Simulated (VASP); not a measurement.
Level of theory: PBEsol GGA, VASP's PBE PAW potentials (set 64) (plane waves; VASP 6.6.1).

A VASP calculation is set up with these files.

### INCAR
```
SYSTEM = VN(100) slab
PREC = Normal
ENCUT = 450
EDIFF = 1E-6
NELM = 100
ALGO = Normal
LREAL = .FALSE.
LASPH = .TRUE.
ISMEAR = 1
SIGMA = 0.1
GGA = PS
LMAXMIX = 4
LWAVE = .FALSE.
LCHARG = .FALSE.
NELMIN = 4
LDIPOL = .TRUE.
IDIPOL = 3
DIPOL = 0.5 0.5 0.5
LVHAR = .TRUE.
LORBIT = 11
```

File KPOINTS:
```
Automatic mesh
0
Gamma
10 10 1
0 0 0
```

File POSCAR:
```
VN(100) slab
1
    2.8820504701     0.0000000000     0.0000000000
    0.0000000000     2.8820504701     0.0000000000
    0.0000000000     0.0000000000    26.9950228868
V N
6 6
Direct
  0.0000000000   0.5000000000   0.3153949102
  0.5000000000   0.0000000000   0.3828495348
  0.0000000000   0.5000000000   0.4653624052
  0.5000000000   0.0000000000   0.5346375948
  0.0000000000   0.5000000000   0.6171504652
  0.5000000000   0.0000000000   0.6846050898
  0.0000000000   0.5000000000   0.3864637880
  0.5000000000   0.0000000000   0.3051976360
  0.0000000000   0.5000000000   0.5397133186
  0.5000000000   0.0000000000   0.4602866814
  0.0000000000   0.5000000000   0.6948023640
  0.5000000000   0.0000000000   0.6135362120
```

POTCAR, in this order: V_sv N (PBE.64 set). Program: vasp_std. Read from the step before: WAVECAR.

Output

**OSZICAR**
```
       N       E                     dE             d eps       ncg     rms          rms(c)
DAV:   1    -0.122500410861E+03   -0.12250E+03   -0.95072E-03  3568   0.534E-01    0.388E-01
DAV:   2    -0.122571039430E+03   -0.70629E-01   -0.44518E-01  3592   0.388E+00    0.257E+00
DAV:   3    -0.122497780001E+03    0.73259E-01   -0.34773E-01  3624   0.312E+00    0.169E-01
DAV:   4    -0.122498451926E+03   -0.67192E-03   -0.73219E-03  3328   0.359E-01    0.598E-02
DAV:   5    -0.122498469140E+03   -0.17214E-04   -0.45424E-04  3648   0.112E-01    0.198E-02
DAV:   6    -0.122498468549E+03    0.59084E-06   -0.30927E-05  3464   0.340E-02    0.112E-02
DAV:   7    -0.122498468706E+03   -0.15687E-06   -0.70691E-06  2744   0.170E-02
   1 F= -.12249847E+03 E0= -.12249844E+03  d E =-.731296E-04
```

### OUTCAR
```
------------------------ aborting loop because EDIFF is reached ----------------------------------------
  FORCE on cell =-STRESS in cart. coord.  units (eV):
  Direction    XX          YY          ZZ          XY          YZ          ZX
  --------------------------------------------------------------------------------------
  Total      -10.3169760    -10.3169760     -1.4068963      0.0000000      0.0000000      0.0000000
  in kB      -73.7184406    -73.7184406    -10.0527713      0.0000000      0.0000000      0.0000000
  external PRESSURE =     -52.4965509 kB  Pullay stress =       0.0000000 kB
  volume of cell :      224.23
      direct lattice vectors                 reciprocal lattice vectors
     2.882050470  0.000000000  0.000000000     0.346975187  0.000000000  0.000000000
     0.000000000  2.882050470  0.000000000     0.000000000  0.346975187  0.000000000
     0.000000000  0.000000000 26.995022887     0.000000000  0.000000000  0.037043866
 POSITION                                       TOTAL-FORCE (eV/Angst)
 -----------------------------------------------------------------------------------
      0.00000      1.44103      8.51409        -0.000000     -0.000000      0.016723
      1.44103      0.00000     10.33503         0.000000     -0.000000     -0.013137
      0.00000      1.44103     12.56247        -0.000000     -0.000000      0.028558
      1.44103      0.00000     14.43255         0.000000     -0.000000     -0.028558
      0.00000      1.44103     16.65999        -0.000000     -0.000000      0.013137
      1.44103      0.00000     18.48093        -0.000000     -0.000000     -0.016723
      0.00000      1.44103     10.43260        -0.000000     -0.000000     -0.025561
      1.44103      0.00000      8.23882         0.000000     -0.000000      0.009388
      0.00000      1.44103     14.56957        -0.000000     -0.000000      0.005276
      1.44103      0.00000     12.42545        -0.000000     -0.000000     -0.005276
      0.00000      1.44103     18.75621        -0.000000      0.000000     -0.009388
      1.44103      0.00000     16.56242         0.000000      0.000000      0.025561
 -----------------------------------------------------------------------------------
    total drift:                                0.000000      0.000000      0.000000
  FREE ENERGIE OF THE ION-ELECTRON SYSTEM (eV)
  ---------------------------------------------------
  free  energy   TOTEN  =      -122.4984687059 eV

  energy  without entropy=     -122.4983955763  energy(sigma->0) =     -122.49844433

 total charge

# of ion       s       p       d       tot
------------------------------------------
    1        2.256   6.277   3.160  11.693
    2        2.249   6.297   3.211  11.757
    3        2.249   6.297   3.202  11.748
    4        2.249   6.297   3.202  11.748
    5        2.249   6.297   3.211  11.757
    6        2.256   6.277   3.160  11.693
    7        1.248   2.504   0.000   3.752
    8        1.252   2.409   0.000   3.660
    9        1.246   2.497   0.000   3.743
   10        1.246   2.497   0.000   3.743
   11        1.252   2.409   0.000   3.660
   12        1.248   2.504   0.000   3.752
--------------------------------------------------
tot         20.999  52.562  19.145  92.706
```
(Selected blocks of OUTCAR.)

**OUTCAR**
```
 val. band max:        3.3606645882   @ k =   0.3000   0.0000   0.0000

 cond. band min:       3.4131248821   @ k =   0.2000   0.2000   0.0000


 Fermi energy:         3.3674579354

 k-point     1 :       0.0000    0.0000    0.0000
  band No.  band energies     occupation
      1     -61.7721      2.00000
      2     -61.6800      2.00000
      3     -61.6172      2.00000
      4     -61.6164      2.00000
      5     -61.4990      2.00000
      6     -61.4987      2.00000
      7     -35.8829      2.00000
      8     -35.6992      2.00000
      9     -35.6954      2.00000
     10     -35.6954      2.00000
     11     -35.6641      2.00000
     12     -35.5636      2.00000
     13     -35.5622      2.00000
     14     -35.5622      2.00000
     15     -35.5404      2.00000
     16     -35.5404      2.00000
     17     -35.5255      2.00000
     18     -35.5255      2.00000
     19     -35.3711      2.00000
     20     -35.3711      2.00000
     21     -35.3702      2.00000
     22     -35.3702      2.00000
     23     -35.3379      2.00000
     24     -35.3219      2.00000
     25     -14.4964      2.00000
     26     -14.0103      2.00000
     27     -13.3073      2.00000
     28     -12.9629      2.00000
     29     -12.4250      2.00000
     30     -12.4146      2.00000
     31      -3.8994      2.00000
     32      -3.6406      2.00000
     33      -2.3652      2.00000
     34      -1.6781      2.00000
     35      -1.1659      2.00000
     36      -0.5576      2.00000
     37      -0.5495      2.00000
     38      -0.5495      2.00000
     39      -0.3780      2.00000
     40      -0.3780      2.00000
     41      -0.2294      2.00000
     42      -0.1968      2.00000
     43       0.0411      2.00000
     44       0.0613      2.00000
     45       0.0613      2.00000
     46       0.4530      2.00000
     47       0.4530      2.00000
     48       1.0214      2.00000
     49       1.0214      2.00000
     50       1.0772      2.00000
     51       1.0772      2.00000
...
```

At this cut-off the stress carries a Pulay error, which pulls relaxed volumes low.

The cell is a thin slab with vacuum, built from VN (rock salt, which distorts at low temperature): (100) face. The run is not spin-polarised, so no magnetic state was tried. The slab is a metal: the "val. band max" and "cond. band min" are only the mesh's levels next to the Fermi energy, and the space between them is no band gap.
